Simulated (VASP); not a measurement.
# YSb (F-43m) in VASP: notebook

Runs on YSb. Level: PBE. Tasks: single point, relaxation of cell and atoms.

Everything below comes from runs of VASP 6.6.1. Logs are shortened: lines on timing, memory, paths and dates and some standing lists are left out, and cuts for length are marked.

## 1. Starting point

The structure is cubic, space group F-43m (No. 216). The conventional cell has a = 6.952 Å, b = 6.952 Å, c = 6.952 Å, α = 90.00°, β = 90.00°, γ = 90.00°. Y (site symmetry -43m) has 4 Sb at 3.01 Å as nearest neighbours. Sb (site symmetry -43m) is surrounded by 4 Y at 3.01 Å.

The cell was built by a generator and needn't be a form met in nature.

## 2. Single point, PBE

Contents of INCAR:

```
ALGO     = Normal         # electronic algorithm
EDIFF    = 1E-7           # SCF threshold, eV
ENCUT    = 520            # plane-wave cutoff, eV
GGA      = PE             # functional
ISIF     = 2              # what is computed and relaxed
ISMEAR   = 0              # smearing method
LASPH    = T              # aspherical terms in the spheres
LCHARG   = F              # write CHGCAR
LREAL    = F              # projectors in reciprocal space
LWAVE    = F              # write WAVECAR
NBANDS   = 15             # bands
NELM     = 80             # most SCF steps
PREC     = Accurate       # precision mode
SIGMA    = 0.02           # smearing width, eV
```

Contents of KPOINTS:

```
k-points
0
Gamma
  6 6 6
```

Contents of POSCAR:

```
YSb
1.0
    0.0000000000      3.4758949548      3.4758949548
    3.4758949548      0.0000000000      3.4758949548
    3.4758949548      3.4758949548      0.0000000000
Y Sb
1 1
Direct
    0.0000000000      0.0000000000      0.0000000000
    0.7500000000      0.7500000000      0.7500000000
```

Potentials or basis: VASP PAW PBE potentials, release 64 (Y_sv, Sb).

On the command line:

```sh
$ cat potpaw_PBE.64/Y_sv/POTCAR potpaw_PBE.64/Sb/POTCAR > POTCAR
$ mpirun -np 1 vasp_std > vasp.out
```

OUTCAR:

```text
EDIFF = 1E-7
   ENCUT = 520
   GGA = PE
   ISIF = 2
   ISMEAR = 0
   LASPH = T
   LREAL = F
   NELM = 80
   PREC = Accurate

 ion  position               nearest neighbor table
   1  0.000  0.000  0.000-   2 3.01   2 3.01   2 3.01   2 3.01
   2  0.750  0.750  0.750-   1 3.01   1 3.01   1 3.01   1 3.01

  LATTYP: Found a face centered cubic cell.
 ALAT       =     6.9517899096

  Lattice vectors:

 A1 = (   0.0000000000,   3.4758949548,   3.4758949548)
 A2 = (   3.4758949548,   0.0000000000,   3.4758949548)
 A3 = (   3.4758949548,   3.4758949548,   0.0000000000)

Analysis of symmetry for initial positions (statically):
=====================================================================
 Subroutine PRICEL returns:
 Original cell was already a primitive cell.

 Routine SETGRP: Setting up the symmetry group for a
 face centered cubic supercell.

 Subroutine GETGRP returns: Found 24 space group operations
 (whereof 24 operations were pure point group operations)
 out of a pool of 48 trial point group operations.

The static configuration has the point symmetry T_d .

Analysis of symmetry for dynamics (positions and initial velocities):
=====================================================================
 Subroutine PRICEL returns:
 Original cell was already a primitive cell.

 Routine SETGRP: Setting up the symmetry group for a
 face centered cubic supercell.

 Subroutine GETGRP returns: Found 24 space group operations
 (whereof 24 operations were pure point group operations)
 out of a pool of 48 trial point group operations.

The dynamic configuration has the point symmetry T_d .

 Subroutine INISYM returns: Found 24 space group operations
 (whereof 24 operations are pure point group operations),
 and found     1 'primitive' translations

----------------------------------------------------------------------------------------

                                     Primitive cell

  volume of cell :      83.9905

  direct lattice vectors                    reciprocal lattice vectors
     0.000000000  3.475894955  3.475894955    -0.143847845  0.143847845  0.143847845
     3.475894955  0.000000000  3.475894955     0.143847845 -0.143847845  0.143847845
     3.475894955  3.475894955  0.000000000     0.143847845  0.143847845 -0.143847845

  length of vectors
     4.915657786  4.915657786  4.915657786     0.249151777  0.249151777  0.249151777

  position of ions in fractional coordinates (direct lattice)
     0.000000000  0.000000000  0.000000000
     0.750000000  0.750000000  0.750000000

  ion indices of the primitive-cell ions
   primitive index   ion index
                 1           1
                 2           2

----------------------------------------------------------------------------------------

 KPOINTS: k-points

Automatic generation of k-mesh.
 Grid dimensions read from file:
 generate k-points for:    6    6    6

 Generating k-lattice:

  Cartesian coordinates                     Fractional coordinates (reciprocal lattice)
    -0.023974641  0.023974641  0.023974641     0.166666667  0.000000000  0.000000000
     0.023974641 -0.023974641  0.023974641     0.000000000  0.166666667  0.000000000
     0.023974641  0.023974641 -0.023974641     0.000000000  0.000000000  0.166666667

  Length of vectors
     0.041525296  0.041525296  0.041525296

  Shift w.r.t. Gamma in fractional coordinates (k-lattice)
     0.000000000  0.000000000  0.000000000

 Subroutine IBZKPT returns following result:
 ===========================================

 Found     16 irreducible k-points:

 Following reciprocal coordinates:
            Coordinates               Weight
  0.000000  0.000000  0.000000      1.000000
  0.166667  0.000000  0.000000      8.000000
  0.333333  0.000000  0.000000      8.000000
  0.500000  0.000000  0.000000      4.000000
  0.166667  0.166667  0.000000      6.000000
  0.333333  0.166667  0.000000     24.000000
[... 8 lines left out ...]
 -0.333333  0.333333  0.166667     24.000000
 -0.333333  0.500000  0.166667     12.000000
   k-points           NKPTS =     16   k-points in BZ     NKDIM =     16   number of bands    NBANDS=     15
   number of dos      NEDOS =    301   number of ions     NIONS =      2
   total plane-waves  NPLWV =  64000
   dimension x,y,z NGX =    40 NGY =   40 NGZ =   40
   dimension x,y,z NGXF=    80 NGYF=   80 NGZF=   80
   ions per type =               1   1
   NGX,Y,Z   is equivalent  to a cutoff of  13.53, 13.53, 13.53 a.u.
   NGXF,Y,Z  is equivalent  to a cutoff of  27.06, 27.06, 27.06 a.u.
 SYSTEM =  unknown system
   PREC   = accura    normal or accurate (medium, high low for compatibility)
   ISTART =      0    job   : 0-new  1-cont  2-samecut
   ICHARG =      2    charge: 1-file 2-atom 10-const
   ISPIN  =      1    spin polarized calculation?
   LNONCOLLINEAR =      F non collinear calculations
   LSORBIT =      F    spin-orbit coupling
   LASPH  =      T    aspherical Exc in radial PAW
   ENCUT  =  520.0 eV  38.22 Ry    6.18 a.u.   9.14  9.14  9.14*2*pi/ulx,y,z
   NELM   =     80;   NELMIN=  2; NELMDL= -5     # of ELM steps
   EDIFF  = 0.1E-06   stopping-criterion for ELM
   LREAL  =      F    real-space projection
   EDIFFG = 0.1E-05   stopping-criterion for IOM
   NSW    =      0    number of steps for IOM
   IBRION =     -1    ionic relax: 0-MD 1-quasi-New 2-CG
   NFREE  =      0    steps in history (QN), initial steepest desc. (CG)
   ISIF   =      2    stress and relaxation
   ISYM   =      2    0-nonsym 1-usesym 2-fastsym
   POTIM  = 0.5000    time-step for ionic-motion
   TEBEG  =    0.0;   TEEND  =   0.0 temperature during run
   PSTRESS=    0.0 pullay stress
   NELECT =      16.0000    total number of electrons
   NUPDOWN=      -1.0000    fix difference up-down
   EMIN   =  10.00;   EMAX   =-10.00  energy-range for DOS
   EFERMI =   0.00;   METHOD = LEGACY
   ISMEAR =     0;   SIGMA  =   0.02  broadening in eV -4-tet -1-fermi 0-gaus
   EFERMI_NEDOS =   21; number of points for ismear=-14 and -15
   IALGO  =     38    algorithm
   IMIX   =      4    mixing-type and parameters
     AMIX     =   0.40;   BMIX     =  1.00
     AMIX_MAG =   1.60;   BMIX_MAG =  1.00
  volume/ion in A,a.u.               =      42.00       283.40
  Fermi-wavevector in a.u.,A,eV,Ry     =   0.941972  1.780070 12.072613  0.887312
  Thomas-Fermi vector in A             =   2.069536
   LORBIT       =      0    0 simple, 1 ext, 2 COOP (PROOUT), +10 PAW based schemes
   GGA     = PE    functional components
   LHFCALC =     F    Hartree Fock is set to
   AEXX    =    0.0000 exact exchange contribution
   IVDW    =     0    specifies the selected vdW correction
   LEPSILON=     F    determine dielectric tensor
   LRPA    =     F    only Hartree local field effects (RPA)
 non-spin polarized calculation
 Gauss-broadening in eV      SIGMA  =   0.02
  energy-cutoff  :      520.00
  volume of cell :       83.99
 maximum number of plane-waves:      2285
 NGX is ok and might be reduce to    40
   NGX = 19   NGY = 19   NGZ = 19

 number of electron      16.0000000 magnetization

 Free energy of the ion-electron system (eV)
  ---------------------------------------------------
  ext. energy  EPLUGINS =         0.00000000
  ---------------------------------------------------
  free energy    TOTEN  =       -11.83004996 eV

  energy without entropy =      -11.83004996  energy(sigma->0) =      -11.83004996

 E-fermi :   1.7387     XC(G=0):  -7.9729

 val. band max:        1.6468288761   @ k =   0.5000   0.5000   0.0000
 cond. band min:       3.0992900296   @ k =   0.5000   0.5000   0.0000
 fundamental gap:      1.4524611536
 Fermi energy:         1.7386646944

 k-point     1 :       0.0000    0.0000    0.0000
  band No.  band energies     occupation
      1     -40.7714      2.00000
      2     -20.7285      2.00000
      3     -20.7285      2.00000
      4     -20.7285      2.00000
      5      -6.2412      2.00000
      6       1.1299      2.00000
      7       1.1299      2.00000
      8       1.1299      2.00000
      9       4.3857      0.00000
     10       4.3857      0.00000
     11       4.4466      0.00000
     12       7.7712      0.00000
     13       7.7712      0.00000
     14       7.7712      0.00000
     15       8.7620      0.00000

 k-point     2 :       0.1667    0.0000    0.0000
  band No.  band energies     occupation
      1     -40.7711      2.00000
      2     -20.7363      2.00000
      3     -20.7296      2.00000
      4     -20.7296      2.00000
      5      -6.1154      2.00000
      6       0.7153      2.00000
      7       1.1977      2.00000
      8       1.1977      2.00000
      9       4.2993      0.00000
     10       4.2993      0.00000
     11       5.1988      0.00000
     12       6.6875      0.00000
     13       7.5515      0.00000
     14       7.5515      0.00000
     15       8.3546      0.00000

 k-point     3 :       0.3333    0.0000    0.0000
  band No.  band energies     occupation
      1     -40.7706      2.00000
      2     -20.7520      2.00000
      3     -20.7319      2.00000
      4     -20.7319      2.00000
      5      -5.8473      2.00000
      6       0.1697      2.00000
      7       1.3115      2.00000
      8       1.3115      2.00000
      9       4.3669      0.00000
     10       4.3669      0.00000
     11       5.0471      0.00000
     12       6.2115      0.00000
     13       6.6325      0.00000
     14       6.6325      0.00000
     15       8.7058      0.00000
[... 199 lines left out ...]
 k-point    15 :      -0.3333    0.3333    0.1667
  band No.  band energies     occupation
      1     -40.7700      2.00000
      2     -20.7564      2.00000
      3     -20.7426      2.00000
      4     -20.7370      2.00000
      5      -5.5681      2.00000
      6       0.3573      2.00000
      7       0.7314      2.00000
      8       1.5225      2.00000
      9       3.4567      0.00000
     10       4.3504      0.00000
     11       4.7060      0.00000
     12       5.6386      0.00000
     13       6.0923      0.00000
     14       8.1078      0.00000
     15       9.4351      0.00000

 k-point    16 :      -0.3333    0.5000    0.1667
  band No.  band energies     occupation
      1     -40.7699      2.00000
      2     -20.7576      2.00000
      3     -20.7423      2.00000
      4     -20.7394      2.00000
      5      -5.5208      2.00000
      6       0.1505      2.00000
      7       1.0169      2.00000
      8       1.5879      2.00000
      9       3.1596      0.00000
     10       4.2987      0.00000
     11       4.8143      0.00000
     12       5.2910      0.00000
     13       5.8964      0.00000
     14       8.7667      0.00000
     15       9.2743      0.00000

------------------------ aborting loop because EDIFF is reached ----------------------------------------

  FORCE on cell =-STRESS in cart. coord.  units (eV):
  Direction    XX          YY          ZZ          XY          YZ          ZX
  --------------------------------------------------------------------------------------
  -------------------------------------------------------------------------------------
  Total        0.0178130      0.0178130      0.0178130      0.0000000     -0.0000000     -0.0000000
  in kB        0.3397961      0.3397961      0.3397961      0.0000000     -0.0000000     -0.0000000
  external PRESSURE =       0.3397961 kB  Pullay stress =       0.0000000 kB

 VOLUME and BASIS-vectors are now :
 -----------------------------------------------------------------------------
  energy-cutoff  :      520.00
  volume of cell :       83.99
      direct lattice vectors                 reciprocal lattice vectors
     0.000000000  3.475894955  3.475894955    -0.143847845  0.143847845  0.143847845
     3.475894955  0.000000000  3.475894955     0.143847845 -0.143847845  0.143847845
     3.475894955  3.475894955  0.000000000     0.143847845  0.143847845 -0.143847845

 POSITION                                       TOTAL-FORCE (eV/Angst)
 -----------------------------------------------------------------------------------
      0.00000      0.00000      0.00000        -0.000000     -0.000000     -0.000000
      5.21384      5.21384      5.21384         0.000000      0.000000      0.000000
 -----------------------------------------------------------------------------------
    total drift:                               -0.000000     -0.000000     -0.000000

  FREE ENERGIE OF THE ION-ELECTRON SYSTEM (eV)
  ---------------------------------------------------
  free  energy   TOTEN  =       -11.8300499639 eV

  energy  without entropy=      -11.8300499639  energy(sigma->0) =      -11.83004996
```

It took 60 s on 1 thread of Intel Xeon Platinum 8259CL at 2.50GHz (Skylake/Cascade Lake), shared host; peak memory 0.25 GiB.

Results:

- Free energy: -11.8300 eV
- Pressure: 0.0 GPa
- Band gap on the k mesh: 1.45 eV, direct

Levels at points of the mesh, in eV from the valence-band top:
```tsv
k point	band 4	band 5	band 6	band 7	band 8	band 9	band 10	band 11	band 12	band 13
(0.00, 0.00, 0.00)	-22.38	-7.89	-0.52	-0.52	-0.52	2.74	2.74	2.80	6.12	6.12
(0.50, 0.00, 0.00)	-22.38	-7.35	-1.68	-0.29	-0.29	2.77	2.97	2.97	4.33	4.33
(0.50, 0.50, 0.00)	-22.39	-7.17	-1.83	0.00	0.00	1.45	2.63	3.33	3.49	3.49
```

Caveat: spin-orbit coupling is left out, which moves the levels of the heavy elements. A k mesh can miss the band edges.

## 3. Single point, PBE (strain hydro of +0.005)

Contents of INCAR:

```
SYSTEM = YSb
PREC = Accurate ; ENCUT = 520
EDIFF = 1E-6 ; ISMEAR = 0
SIGMA = 0.01 ; LREAL = .False.
LASPH = .True. ; NELM = 100
ALGO = Normal ; ISIF = 2
LWAVE = .False. ; LCHARG = .False.
GGA = PE ; NBANDS = 15
```

Contents of KPOINTS:

```
regular mesh
0
Gamma
  6 6 6
  0 0 0
```

Contents of POSCAR:

```
YSb
1.0
    0.0000000000      3.4927965146      3.4927965146
    3.4927965146      0.0000000000      3.4927965146
    3.4927965146      3.4927965146      0.0000000000
Y Sb
1 1
Direct
    0.0000000000      0.0000000000      0.0000000000
    0.7500000000      0.7500000000      0.7500000000
```

Potentials or basis: VASP PAW PBE potentials, release 64 (Y_sv, Sb).

On the command line:

```sh
$ cat potpaw_PBE.64/Y_sv/POTCAR potpaw_PBE.64/Sb/POTCAR > POTCAR
$ mpirun -np 1 vasp_std > vasp.out
```

Run time: 42 s. Hardware: 1 thread of Intel Xeon Platinum 8259CL at 2.50GHz (Skylake/Cascade Lake), shared host; peak memory 0.25 GiB.

The run converged. Its results:

```yaml
Free_energy: -11.8283 eV
Pressure: -0.5 GPa
Band_gap_on_the_k_mesh: 1.47 eV, direct
```

Levels at points of the mesh, in eV from the valence-band top:
| k point | band 5 | band 6 | band 7 | band 8 | band 9 | band 10 | band 11 | band 12 |
| --- | --- | --- | --- | --- | --- | --- | --- | --- |
| (0.00, 0.00, 0.00) | -7.85 | -0.50 | -0.50 | -0.50 | 2.72 | 2.72 | 2.76 | 6.06 |
| (0.50, 0.00, 0.00) | -7.33 | -1.65 | -0.28 | -0.28 | 2.75 | 2.95 | 2.95 | 4.29 |
| (0.50, 0.50, 0.00) | -7.15 | -1.80 | 0.00 | 0.00 | 1.47 | 2.60 | 3.30 | 3.46 |

Caveat: spin-orbit coupling is left out, which moves the levels of the heavy elements.

## 4. Relaxation of cell and atoms, PBE

This run uses another cell than the first one, of 56.34 Å³/atom, 1.342 times its volume.

Contents of INCAR:

```
PREC     = Accurate       # precision mode
ENCUT    = 600            # plane-wave cutoff, eV
EDIFF    = 1E-6           # SCF threshold, eV
ISMEAR   = 0              # smearing method
SIGMA    = 0.02           # smearing width, eV
LREAL    = False          # projectors in reciprocal space
LASPH    = True           # aspherical terms in the spheres
NELM     = 100            # most SCF steps
ALGO     = Normal         # electronic algorithm
ISIF     = 3              # what is computed and relaxed
LWAVE    = False          # write WAVECAR
LCHARG   = False          # write CHGCAR
GGA      = PE             # functional
IBRION   = 2              # ionic algorithm
NSW      = 100            # ionic steps
EDIFFG   = -0.005         # ionic threshold
```

Contents of KPOINTS:

```
regular mesh
0
Gamma
  6 6 6
```

Contents of POSCAR:

```
YSb
1.0
    0.0000000000      3.8336100000      3.8336100000
    3.8336100000      0.0000000000      3.8336100000
    3.8336100000      3.8336100000      0.0000000000
Y Sb
1 1
Direct
    0.0000000000      0.0000000000      0.0000000000
    0.7500000000      0.7500000000      0.7500000000
```

On the command line:

```sh
$ cat potpaw_PBE.64/Y_sv/POTCAR potpaw_PBE.64/Sb/POTCAR > POTCAR
$ mpirun -np 1 vasp_std > vasp.out
```

It took 7.2 min on 1 thread of Intel Xeon Platinum 8259CL at 2.50GHz (Skylake/Cascade Lake), shared host; peak memory 0.37 GiB.

It converged, with:

```yaml
Free_energy: -11.8305 eV
Relaxed_volume: 42.03 Å³/atom
Relaxed_cell: a = 4.917 Å, b = 4.917 Å, c = 4.917 Å, α = 60.00°, β = 60.00°, γ = 60.00°
Space_group_after_relaxing_to_0.05_Å: F-43m (No. 216)
Energy_gained_by_relaxing: 347.3 meV/atom
Ionic_steps: 16
Pressure_after_relaxing: 0.0 GPa
Band_gap_on_the_k_mesh: 1.45 eV, direct
```

Step by step:
```tsv
step	energy change (eV)	largest force (eV/Å)	pressure (GPa)	volume (Å³)
1	0.0000	0.0000	-6.06	112.68
2	-0.6840	0.0000	1.30	81.36
3	-0.6947	0.0000	0.06	83.96
4	-0.6945	0.0000	-0.19	84.48
5	-0.6945	0.0000	-0.18	84.47
6	-0.6945	0.0000	-0.16	84.43
7	-0.6945	0.0000	-0.16	84.43
8	-0.6945	0.0000	-0.16	84.43
9	-0.6945	0.0000	-0.16	84.42
10	-0.6945	0.0000	-0.17	84.42
11	-0.6945	0.0000	-0.14	84.40
12	-0.6946	0.0000	-0.15	84.37
13	-0.6946	0.0000	-0.11	84.32
14	-0.6947	0.0000	-0.06	84.21
15	-0.6947	0.0000	0.04	83.99
16	-0.6947	0.0000	0.00	84.07
```

Final structure:
```yaml
crystal:
  lattice:
    - [0.00000, 3.47696, 3.47696]
    - [3.47696, 0.00000, 3.47696]
    - [3.47696, 3.47696, 0.00000]
  atoms:
    - { symbol: Y, position: [0.00000, 0.00000, 0.00000] }
    - { symbol: Sb, position: [0.75000, 0.75000, 0.75000] }
```

Levels at points of the mesh, in eV from the valence-band top:
```csv
k point,band 5,band 6,band 7,band 8,band 9,band 10,band 11,band 12
"(0.00, 0.00, 0.00)",-7.89,-0.52,-0.52,-0.52,2.74,2.74,2.80,6.12
"(0.50, 0.00, 0.00)",-7.35,-1.67,-0.29,-0.29,2.77,2.97,2.97,4.33
"(0.50, 0.50, 0.00)",-7.17,-1.83,0.00,0.00,1.45,2.62,3.33,3.49
```

Caveat: the volume moved by over 15 % at a fixed basis, so the end points are rough; spin-orbit coupling is left out, which moves the levels of the heavy elements. A k mesh can miss the band edges.

## 5. Overview

| task | cell | cutoff (eV) | smearing | gap on the mesh (eV) | pressure (GPa) |
| --- | --- | --- | --- | --- | --- |
| single point | F-43m, 42.0 Å³/atom | 520 | gaussian 0.02 eV | 1.45 | 0.0 |
| single point | strain hydro of +0.005 | 520 | gaussian 0.01 eV | 1.47 | -0.5 |
| relaxation of cell and atoms | relaxed | 600 | gaussian 0.02 eV | 1.45 | 0.0 |

Alike in all rows: level PBE; potentials or basis VASP PAW PBE potentials, release 64 (Y_sv, Sb); no spin polarisation; k mesh 6 × 6 × 6.

Caveats: spin-orbit coupling is left out, which moves the levels of the heavy elements; the volume moved by over 15 % at a fixed basis, so the end points are rough (some runs).

Absolute energies hang on the potentials; compare differences alone.
